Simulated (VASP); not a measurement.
A convergence study with VASP on InAs (zinc blende): one setting is varied, all else stays as given below, so the limit is that of these other settings.

```yaml
crystal:
  lattice:
    - [0.00000, 3.03000, 3.03000]
    - [3.03000, 0.00000, 3.03000]
    - [3.03000, 3.03000, 0.00000]
  atoms:
    - { symbol: In, position: [0.00000, 0.00000, 0.00000] }
    - { symbol: As, position: [0.25000, 0.25000, 0.25000] }
```

Calculation: LDA (Ceperley-Alder, Perdew-Zunger), VASP's LDA PAW potentials (set 64) (plane waves; VASP). The tightest run used: 550 eV cut-off, 17×17×17 Γ-centred mesh, tetrahedra with Blöchl corrections, potentials In_d As.

```
setting     E (eV/atom)  pressure (GPa)  irreducible k-points
----------  -----------  --------------  --------------------
3×3×3 mesh      -4.2766            0.93                     4
4×4×4 mesh      -4.4417           -0.29                     8
5×5×5 mesh      -4.4883           -0.64                    10
```

### Question
These are the cheaper rows. Estimate the results at 17×17×17 mesh, and how far the last row shown lies from them.

### Answer

```json
[
 {"quantity": "E (eV/atom)", "tightest run": "-4.5141", "last row shown is off by": "0.0258"},
 {"quantity": "pressure (GPa)", "tightest run": "-0.83", "last row shown is off by": "0.19"}
]
```

The compound is InAs in the zinc blende structure. The cell was not relaxed at this level.
